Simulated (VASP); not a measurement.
# Zr₁₂O, harmonic vibrations of an adsorbate: which settings are enough?

Zr₁₂O, slab, 13 atoms in the cell. PBE, harmonic vibrations; PAW potentials Zr_sv, O (PBE set). VASP 6.6.1.

Wanted: frequencies followed through the series within 15 cm⁻¹.

Atoms left free: the adsorbate.

The series start from Electronic threshold EDIFF (eV): 1e-6; Force threshold of the relaxation (eV/Å): -0.02; Displacement POTIM (Å): 0.015; Displacements per direction (NFREE): 2. Each series keeps the choices made before it, and each single choice may use up half of a tolerance. Times cover all steps of a run.

## Electronic threshold EDIFF (eV)

| Electronic threshold EDIFF (eV) | Frequencies followed through the series, largest deviation (cm⁻¹) | Time (s) |
|---|---|---|
| 0.0001 | 6 | 1545 |
| 1e-5 | 1 | 1554 |
| 1e-6 | 2 | 1779 |
| 1e-7 (reference) | 0 | 1777 |

Chosen: 0.0001, the loosest value from which every tighter one stays within half of the tolerance.

## Force threshold of the relaxation (eV/Å)

| Force threshold of the relaxation (eV/Å) | Frequencies followed through the series, largest deviation (cm⁻¹) | Time (s) |
|---|---|---|
| -0.1 | 2 | 1396 |
| -0.05 | 1 | 1195 |
| -0.02 | 0 | 1545 |
| -0.01 (reference) | 0 | 1497 |

Chosen: -0.1.

## Displacement POTIM (Å)

| Displacement POTIM (Å) | Frequencies followed through the series, largest deviation (cm⁻¹) | Time (s) |
|---|---|---|
| 0.015 | 0 | 1396 |
| 0.005 | 26 | 1363 |
| 0.04 | 4 | 1434 |

Chosen: 0.015; no other choice that stays within half of the tolerance saves 30 % of the time.

## Displacements per direction (NFREE)

| Displacements per direction (NFREE) | Frequencies followed through the series, largest deviation (cm⁻¹) | Time (s) |
|---|---|---|
| 1 | 8 | 1325 |
| 2 | 4 | 1396 |
| 4 (reference) | 0 | 1656 |

Chosen: 2.

## All choices together

| Input | Frequencies followed through the series, largest deviation (cm⁻¹) | Time (s) |
|---|---|---|
| program defaults (naive) | 5 | 1528 |
| chosen settings | 8 | 1396 |
| reference settings throughout | 0 | 2097 |

The tolerance is met.

Values of the reference run: Frequencies followed through the series: 412.9, 390.4, 390.3 cm⁻¹.

## The input

INCAR.step1:
```
PREC = Accurate
ENCUT = 400
EDIFF = 1E-7
ISMEAR = 1
SIGMA = 0.1
LREAL = F
LASPH = T
NELM = 100
ALGO = Normal
LWAVE = F
LCHARG = F
KPAR = 2
IBRION = 2
NSW = 100
ISIF = 2
EDIFFG = -0.1
POTIM = 0.5
```

INCAR.step2:
```
PREC = Accurate
ENCUT = 400
EDIFF = 1E-4
ISMEAR = 1
SIGMA = 0.1
LREAL = F
LASPH = T
NELM = 100
ALGO = Normal
LWAVE = F
LCHARG = F
KPAR = 2
IBRION = 5
NFREE = 2
POTIM = 0.015
NSW = 1
```

KPOINTS:
```
k-points
0
Gamma
  3 3 1
```

POSCAR.step1:
```
Zr12O
1.0
    6.4640000000      0.0000000000      0.0000000000
    3.2320000000      5.5979882100      0.0000000000
    0.0000000000      0.0000000000     20.3170000000
Zr O
12 1
Selective dynamics
Direct
    0.0000000000      0.0000000000      0.2953191908  F F F
    0.5000000000      0.0000000000      0.2953191908  F F F
    0.0000000000      0.5000000000      0.2953191908  F F F
    0.5000000000      0.5000000000      0.2953191908  F F F
   -0.1666666667      0.3333333333      0.4219865138  T T T
    0.3333333333      0.3333333333      0.4219865138  T T T
   -0.1666666667      0.8333333333      0.4219865138  T T T
    0.3333333333      0.8333333333      0.4219865138  T T T
    0.0000000000      0.0000000000      0.5486538367  T T T
    0.5000000000      0.0000000000      0.5486538367  T T T
    0.0000000000      0.5000000000      0.5486538367  T T T
    0.5000000000      0.5000000000      0.5486538367  T T T
    0.1666666667      0.1666666667      0.6237227427  T T T
```

POSCAR.step2:
```
Zr12O
1.0
    6.4640000000      0.0000000000      0.0000000000
    3.2320000000      5.5979882100      0.0000000000
    0.0000000000      0.0000000000     20.3170000000
Zr O
12 1
Selective dynamics
Direct
    0.0000000000      0.0000000000      0.2953191908  F F F
    0.5000000000      0.0000000000      0.2953191908  F F F
    0.0000000000      0.5000000000      0.2953191908  F F F
    0.5000000000      0.5000000000      0.2953191908  F F F
    0.8362465770      0.3318767115      0.4152592309  F F F
    0.3318767115      0.3318767115      0.4152592309  F F F
    0.8333333333      0.8333333333      0.4170076512  F F F
    0.3318767115      0.8362465770      0.4152592309  F F F
    0.0019696360      0.0019696360      0.5445654413  F F F
    0.4960607280      0.0019696360      0.5445654413  F F F
    0.0019696360      0.4960607280      0.5445654413  F F F
    0.5000000000      0.5000000000      0.5350811491  F F F
    0.1666666667      0.1666666667      0.5910491078  T T T
```

Commands (each step's output is kept before the next begins):
```
cat potpaw_PBE.64/Zr_sv/POTCAR potpaw_PBE.64/O/POTCAR > POTCAR
cp INCAR.step1 INCAR
cp POSCAR.step1 POSCAR
mpirun -np 8 vasp_std > vasp.out
# POSCAR: the relaxed cell, only the named atoms free
cp INCAR.step2 INCAR
cp POSCAR.step2 POSCAR
mpirun -np 8 vasp_std > vasp.out
```

The naive input happens to agree within the tolerance here, in 1528 s.

Limits: the slab is thin and the surface cell small, so the value carries both errors.

The chosen input took VASP 6.6.1 1396 s on 8 cores (Intel Xeon Platinum 8259CL @ 2.50GHz (Skylake/Cascade Lake)), a shared host.

## An input that fails: forces noisier than the displacements they should show

It runs to its end, but against the unchanged starting input it is off by 166 cm⁻¹ in the frequencies followed through the series.

Changes against the starting input:
```
(step 2)
- EDIFF = 1e-06
+ EDIFF = 0.01
```
